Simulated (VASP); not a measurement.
**VASP 6.6.1 run: NaCl**

INCAR

```
ENCUT = 520
NSW = 0
LCHARG = .FALSE.
LASPH = .TRUE.
NELMIN = 4
IBRION = -1
NBANDS = 19
NELM = 120
EDIFF = 1E-7
PREC = Accurate
LWAVE = .FALSE.
ISIF = 2
METAGGA = MBJ
ISMEAR = -1
SIGMA = 0.02
LREAL = .FALSE.
```

KPOINTS

```
KPOINTS created by Atomic Simulation Environment
0
Gamma
6 6 6
0 0 0
```

POSCAR

```
Na Cl
 1.0000000000000000
     0.0343000000000000    2.7231999999999998    2.7486000000000002
     2.7909000000000002   -0.0495000000000000    2.8325000000000000
     2.7538000000000000    2.7698999999999998   -0.0124000000000000
 Na  Cl
   1   1
Cartesian
  2.8412866300000004  2.6905359899999999  5.5684366500000007
  2.7871451999999999  2.6755720699999999  2.7498996600000001
```

The recommended PBE PAW datasets give the neutral cell 14 valence electrons.

Command

```
mpirun -np 1 vasp_std
```

Problem. How does this run end, and what does it give?

Solution. It didn't converge.

OSZICAR

```
N       E                     dE             d eps       ncg     rms          rms(c)
DAV:   1     0.170918432948E+03    0.17092E+03   -0.64067E+03  4293   0.765E+02
DAV:   2     0.621237917987E+02   -0.10879E+03   -0.97685E+02  4908   0.234E+02
DAV:   3     0.534604825234E+02   -0.86633E+01   -0.85787E+01  5190   0.603E+01
DAV:   4     0.533513422450E+02   -0.10914E+00   -0.10905E+00  5161   0.685E+00
DAV:   5     0.533499093538E+02   -0.14329E-02   -0.14327E-02  5141   0.840E-01    0.262E+00
DAV:   6     0.528132234044E+02   -0.53669E+00   -0.84720E+00  5212   0.217E+01    0.146E+01
DAV:   7     0.527056713634E+02   -0.10755E+00   -0.74433E-01  5014   0.511E+00    0.132E+01
DAV:   8     0.521062336031E+02   -0.59944E+00   -0.13292E+00  4490   0.559E+00    0.127E+01
DAV:   9     0.528542158573E+02    0.74798E+00   -0.59349E-01  4684   0.420E+00    0.998E+00
DAV:  10     0.561736085829E+02    0.33194E+01   -0.88203E+00  4406   0.155E+01    0.233E+01
...
DAV: 112    -0.775483112263E+04   -0.77355E+04   -0.82141E+04  5099   0.107E+03    0.592E+03
DAV: 113     0.235622317400E+03    0.79905E+04   -0.64436E+03  5238   0.467E+02    0.257E+03
DAV: 114    -0.348720720170E+02   -0.27049E+03   -0.27807E+03  7952   0.234E+02    0.974E+02
DAV: 115     0.974302790249E+01    0.44615E+02   -0.39378E+03  6583   0.762E+02    0.120E+03
DAV: 116     0.195052698555E+02    0.97622E+01   -0.50681E+03  5382   0.105E+03    0.233E+03
DAV: 117     0.240328628653E+03    0.22082E+03   -0.82948E+02  5757   0.358E+02    0.898E+02
DAV: 118    -0.163003943148E+03   -0.40333E+03   -0.67724E+03  5209   0.164E+03    0.315E+03
DAV: 119    -0.862419282988E+03   -0.69942E+03   -0.47138E+05  4272   0.140E+05    0.226E+03
DAV: 120     0.853402361323E+02    0.94776E+03   -0.10253E+03  5515   0.149E+03
   1 F= 0.85340236E+02 E0= 0.85341459E+02  d E =-.244521E-02
```

Standard output (part)

```
POSCAR found type information on POSCAR NaCl
 POSCAR found :  2 types and       2 ions
 LDA part: xc-table for (None), standard interpolation
 POSCAR, INCAR and KPOINTS ok, starting setup
 WAVECAR not read
 entering main loop
|     The electronic self-consistency was not achieved in the given           |
|     number of steps (NELM). The forces and other quantities evaluated       |
|     might not be reliable so examine the results carefully. If you find     |
|     spurious results, we suggest increasing NELM, if you were close to      |
|     convergence or switching to a different ALGO or adjusting the           |
|     density mixing parameters otherwise.                                    |
```

Cost: the VASP run behind this (2 atoms in its input) lasted 13 min of wall time on one MPI rank of Intel Xeon Platinum 8488C. The host was shared with other jobs, which can slow a run.
